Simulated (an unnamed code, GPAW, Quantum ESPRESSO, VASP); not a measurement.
**One structure in several programs: BaRh2 (Fd-3m, 6 atoms in the cell)**

Self-consistent single point.

```yaml
crystal:
  lattice:
    - [0.00000, 3.95741, 3.95741]
    - [3.95741, 0.00000, 3.95741]
    - [3.95741, 3.95741, 0.00000]
  atoms:
    - { symbol: Ba, position: [0.50000, 0.50000, 0.50000] }
    - { symbol: Ba, position: [0.75000, 0.75000, 0.75000] }
    - { symbol: Rh, position: [0.12500, 0.12500, 0.62500] }
    - { symbol: Rh, position: [0.12500, 0.62500, 0.12500] }
    - { symbol: Rh, position: [0.12500, 0.12500, 0.12500] }
    - { symbol: Rh, position: [0.62500, 0.12500, 0.12500] }
```
(All runs started spin-polarised; those of Quantum ESPRESSO, the unnamed code and GPAW ended non-magnetic.)

Shared settings, as the unnamed code writes them: kpoints.mp_grid.grid = 5 5 5; scf.occupations.method = fermi_dirac; scf.occupations.width = 0.01 Ry. Potentials and cutoffs stand in the table.

```tsv
code	model	pressure (GPa)	cutoff
Quantum ESPRESSO	LDA (PZ), GBRV 1.5 ultrasoft (LDA) pseudopotentials	-8.85	40 Ry
VASP	LDA (PZ), VASP's LDA PAW potentials (set 64)	-6.89	300 eV
unnamed code	LDA (PW92), default PAW files made with PBE	-8.70	30.9 Ry
GPAW	LDA (Perdew-Wang 92), GPAW PAW datasets LDA (gpaw-data 1.0.1)	-6.84	600 eV
```

On the unnamed code's run: the starting moments vanished: the run ended non-magnetic. The program warned that a starting moment was not kept.

The spread over the programs that give each value: pressure within 2.01 GPa.

The unnamed code's pressure is given at a fixed set of plane waves, as the other plane-wave codes print theirs; with its correction for the finite basis it is -8.67 GPa. The same LDA comes in different parametrisations, which differ slightly. In the pressure, Quantum ESPRESSO (by 1.05) lies more than 1 GPa from the median of the plane-wave programs.

VASP's run is marked for a possible Pulay error in its stress at this cutoff; no cutoff test was made.

The starting cell comes from a database of computed structures (which also holds hypothetical and non-ambient phases and stackings), without a prior relaxation at this level.

Left out of this page: Elk, FLEUR and SIESTA (not drawn, or without a comparable value).

Keys are those of the unnamed code.
